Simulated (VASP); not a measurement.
All values below come from modified Becke-Johnson potential (mBJ), VASP's PBE PAW potentials (set 64) (plane waves; VASP).

A VASP calculation is set up with these files.

### KPOINTS
```
Automatic mesh
0
Gamma
5 7 7
0 0 0
```

File KPOINTS_OPT:
```
k-points along high-symmetry lines
15
Line-mode
Reciprocal
  0.000000   0.000000   0.000000 ! GAMMA
  0.500000   0.500000   0.000000 ! S

  0.000000   0.000000   0.000000 ! GAMMA
  0.000000   0.000000   0.500000 ! Z

  0.000000   0.000000   0.000000 ! GAMMA
  0.500000   0.000000   0.000000 ! X

  0.000000   0.000000   0.000000 ! GAMMA
  0.000000   0.500000   0.000000 ! Y

  0.000000   0.000000   0.000000 ! GAMMA
  0.500000   0.000000   0.500000 ! U

  0.000000   0.000000   0.000000 ! GAMMA
  0.000000   0.500000   0.500000 ! T

  0.500000   0.500000   0.000000 ! S
  0.500000   0.500000   0.500000 ! R

  0.000000   0.000000   0.500000 ! Z
  0.500000   0.500000   0.500000 ! R
```

**POSCAR**
```
HgTe
1
    6.4370147343     0.0000000000     0.0000000000
    0.0000000000     4.5641859654     0.0000000000
    0.0000000000     0.0000000000     4.6577456400
Hg Te
2 2
Direct
  0.0023171906   0.0000000000   0.0000000000
  0.5023171906   0.5000000000   0.5000000000
  0.2476828094   0.0000000000   0.5000000000
  0.7476828094   0.5000000000   0.0000000000
```

### INCAR
```
SYSTEM = HgTe
PREC = Accurate
ENCUT = 400
EDIFF = 1E-6
NELM = 200
ALGO = Normal
LREAL = .FALSE.
LASPH = .TRUE.
ISMEAR = 0
SIGMA = 0.05
METAGGA = MBJ
LMIXTAU = .TRUE.
LMAXMIX = 6
LWAVE = .FALSE.
LCHARG = .FALSE.
LORBIT = 11
ISIF = 0
```

POTCAR, in this order: Hg Te (PBE.64 set). Program: vasp_std. Read from the step before: WAVECAR.

Output

### OUTCAR
```
 ion  position               nearest neighbor table
   1  0.002  0.000  0.000-   4 2.81   4 2.81   3 2.81   3 2.81
   2  0.502  0.500  0.500-   3 2.81   3 2.81   4 2.81   4 2.81
   3  0.248  0.000  0.500-   2 2.81   2 2.81   1 2.81   1 2.81
   4  0.748  0.500  0.000-   1 2.81   1 2.81   2 2.81   2 2.81
  LATTYP: Found a simple orthorhombic cell.
 ALAT       =     4.5641859654
 B/A-ratio  =     1.0204986552
 C/A-ratio  =     1.4103313895
 Subroutine PRICEL returns following result:
  LATTYP: Found a body centered orthorhombic cell.
 ALAT       =     4.5641859654
 B/A-ratio  =     1.0204986552
 C/A-ratio  =     1.4103313895
 Subroutine GETGRP returns: Found  4 space group operations
The static configuration has the point symmetry C_2v.
The dynamic configuration has the point symmetry C_2v.
 Subroutine INISYM returns: Found  4 space group operations
 Subroutine IBZKPT returns following result:
 Found     48 irreducible k-points:

 Following reciprocal coordinates:
            Coordinates               Weight
  0.000000  0.000000  0.000000      1.000000
  0.200000  0.000000  0.000000      2.000000
  0.400000  0.000000  0.000000      2.000000
  0.000000  0.142857  0.000000      2.000000
  0.200000  0.142857  0.000000      4.000000
  0.400000  0.142857  0.000000      4.000000
  0.000000  0.285714  0.000000      2.000000
  0.200000  0.285714  0.000000      4.000000
  0.400000  0.285714  0.000000      4.000000
  0.000000  0.428571  0.000000      2.000000
  0.200000  0.428571  0.000000      4.000000
  0.400000  0.428571  0.000000      4.000000
  0.000000  0.000000  0.142857      2.000000
  0.200000  0.000000  0.142857      4.000000
  0.400000  0.000000  0.142857      4.000000
  0.000000  0.142857  0.142857      4.000000
  0.200000  0.142857  0.142857      8.000000
...
```

**OSZICAR**
```
       N       E                     dE             d eps       ncg     rms          rms(c)
DAV:   1     0.277808010996E+04    0.27781E+04   -0.26480E+00  2112   0.162E+01    0.575E+00
DAV:   2     0.277817977432E+04    0.99664E-01   -0.16285E+00  2136   0.727E+00    0.424E+00
DAV:   3     0.277842263984E+04    0.24287E+00   -0.16342E-01  2298   0.255E+00    0.341E+00
DAV:   4     0.277909825275E+04    0.67561E+00   -0.97446E-01  2112   0.728E+00    0.277E+00
DAV:   5     0.277890241441E+04   -0.19584E+00   -0.56078E-01  2112   0.600E+00    0.123E+00
DAV:   6     0.277909442151E+04    0.19201E+00   -0.19039E-02  2184   0.117E+00    0.121E-01
DAV:   7     0.277921736054E+04    0.12294E+00   -0.22642E-02  2184   0.801E-01    0.431E-01
DAV:   8     0.277918807216E+04   -0.29288E-01   -0.13157E-02  2220   0.669E-01    0.975E-02
DAV:   9     0.277922295032E+04    0.34878E-01   -0.20707E-03  2130   0.266E-01    0.662E-02
DAV:  10     0.277919335290E+04   -0.29597E-01   -0.72501E-04  2268   0.214E-01    0.139E-01
DAV:  11     0.277920689883E+04    0.13546E-01   -0.26584E-04  2184   0.148E-01    0.498E-02
DAV:  12     0.277921400874E+04    0.71099E-02   -0.96291E-05  2226   0.664E-02    0.254E-02
DAV:  13     0.277921840467E+04    0.43959E-02   -0.11955E-05  2478   0.189E-02    0.129E-02
DAV:  14     0.277921670422E+04   -0.17005E-02   -0.31118E-06  1776   0.163E-02    0.168E-02
DAV:  15     0.277921938222E+04    0.26780E-02   -0.28148E-06  1782   0.133E-02    0.295E-03
DAV:  16     0.277922019823E+04    0.81601E-03   -0.13786E-06  1374   0.107E-02    0.423E-03
DAV:  17     0.277922043972E+04    0.24149E-03   -0.46125E-07  1128   0.400E-03    0.319E-03
DAV:  18     0.277922038590E+04   -0.53823E-04   -0.50057E-08  1128   0.151E-03    0.223E-03
DAV:  19     0.277921967601E+04   -0.70988E-03   -0.28340E-07  1116   0.520E-03    0.201E-03
DAV:  20     0.277921992860E+04    0.25258E-03   -0.14640E-07  1074   0.324E-03    0.116E-03
DAV:  21     0.277921986823E+04   -0.60374E-04   -0.90872E-09  1092   0.699E-04    0.762E-04
DAV:  22     0.277921990116E+04    0.32932E-04   -0.35947E-09  1092   0.460E-04    0.902E-04
DAV:  23     0.277921980480E+04   -0.96362E-04   -0.12163E-08  1092   0.760E-04    0.568E-04
DAV:  24     0.277921981080E+04    0.60072E-05   -0.57788E-09  1092   0.486E-04    0.579E-04
DAV:  25     0.277921980316E+04   -0.76433E-05   -0.33802E-10  1068   0.117E-04    0.537E-04
DAV:  26     0.277921976398E+04   -0.39175E-04   -0.23809E-10  1074   0.129E-04    0.274E-04
DAV:  27     0.277921972306E+04   -0.40921E-04   -0.21877E-10  1074   0.977E-05    0.997E-05
DAV:  28     0.277921971843E+04   -0.46334E-05   -0.12087E-10  1062   0.868E-05    0.905E-05
DAV:  29     0.277921971105E+04   -0.73833E-05   -0.44592E-11  1074   0.550E-05    0.400E-05
DAV:  30     0.277921970771E+04   -0.33405E-05   -0.13223E-11  1074   0.250E-05    0.254E-05
DAV:  31     0.277921970464E+04   -0.30711E-05   -0.16301E-11  1056   0.275E-05    0.661E-06
DAV:  32     0.277921970542E+04    0.78650E-06   -0.50590E-12  1056   0.119E-05
   1 F= 0.27792197E+04 E0= 0.27792198E+04  d E =-.215659E-03
       N       E                     dE             ncg
       N       E                     dE             ncg
       N       E                     dE             ncg
```

File OUTCAR:
```
------------------------ aborting loop because EDIFF is reached ----------------------------------------
  volume of cell :      136.84
      direct lattice vectors                 reciprocal lattice vectors
     6.437014734  0.000000000  0.000000000     0.155351516  0.000000000  0.000000000
     0.000000000  4.564185965  0.000000000     0.000000000  0.219097120  0.000000000
     0.000000000  0.000000000  4.657745640     0.000000000  0.000000000  0.214696138
 POSITION                                       TOTAL-FORCE (eV/Angst)
 -----------------------------------------------------------------------------------
      0.01492      0.00000      0.00000        -0.055894      0.000000     -0.000000
      3.23342      2.28209      2.32887        -0.055894     -0.000000     -0.000000
      1.59434      0.00000      2.32887         0.055894      0.000000      0.000000
      4.81285      2.28209      0.00000         0.055894      0.000000      0.000000
 -----------------------------------------------------------------------------------
    total drift:                               -0.251621      0.000000      0.000000
  FREE ENERGIE OF THE ION-ELECTRON SYSTEM (eV)
  ---------------------------------------------------
  free  energy   TOTEN  =      2779.2197054218 eV

  energy  without entropy=     2779.2199210811  energy(sigma->0) =     2779.21981325

     CMBJ =    1.0000

     CMBJA=   -0.0120

     CMBJB=    1.0230

     CMBJE=    0.5000

    CMBJ =    1.2601

 total charge

# of ion       s       p       d       tot
------------------------------------------
    1        0.661   0.383   9.337  10.381
    2        0.661   0.383   9.337  10.381
    3        1.357   2.079   0.033   3.469
    4        1.357   2.079   0.033   3.469
--------------------------------------------------
tot          4.036   4.923  18.741  27.700
```
(Selected blocks of OUTCAR.)

### OUTCAR
```
 val. band max:        3.1825074637   @ k =   0.0000   0.0000   0.0000

 cond. band min:       3.2213558754   @ k =   0.0000   0.0000   0.0000


 Fermi energy:         3.2030677449

 k-point     1 :       0.0000    0.0000    0.0000
  band No.  band energies     occupation
      1      -8.4999      2.00000
      2      -7.8135      2.00000
      3      -4.1095      2.00000
      4      -4.1004      2.00000
      5      -4.0958      2.00000
      6      -3.8539      2.00000
      7      -3.7852      2.00000
      8      -3.7787      2.00000
      9      -3.5676      2.00000
     10      -3.5621      2.00000
     11      -3.5035      2.00000
     12      -3.0879      2.00000
     13      -1.8499      2.00000
     14       0.9599      2.00000
     15       1.1250      2.00000
     16       3.0972      1.99724
     17       3.1228      1.97685
     18       3.1825      1.43912
     19       3.2214      0.60497
     20       5.4193      0.00000
     21       6.3404      0.00000
     22       7.7395      0.00000

 k-point     2 :       0.2000    0.0000    0.0000
  band No.  band energies     occupation
      1      -8.4389      2.00000
      2      -7.8833      2.00000
      3      -4.0841      2.00000
      4      -4.0829      2.00000
      5      -4.0707      2.00000
      6      -3.8617      2.00000
      7      -3.8204      2.00000
      8      -3.8165      2.00000
      9      -3.5707      2.00000
     10      -3.5615      2.00000
     11      -3.5097      2.00000
     12      -3.3200      2.00000
     13      -1.3660      2.00000
     14       1.1229      2.00000
     15       1.2835      2.00000
     16       1.9308      2.00000
     17       2.8158      2.00000
     18       2.9168      2.00000
     19       4.3710      0.00000
     20       5.4363      0.00000
     21       6.4884      0.00000
     22       7.4482      0.00000

 k-point     3 :       0.4000    0.0000    0.0000
  band No.  band energies     occupation
      1      -8.2745      2.00000
...
```

mBJ is a potential without an energy functional, so only the levels count. Unless said otherwise, spin-orbit coupling is left out, though it shifts the bands of the heavy elements here.

The compound is HgTe in the zinc blende structure. This is a bulk cell without surfaces, strained as in a (110) film: -1 % along both in-plane axes, a and b, with c along the film's normal. The gap of 0.04 eV at Γ is smaller than the smearing width and than the spin-orbit splitting left out here, so it doesn't show that strained HgTe is a semiconductor.
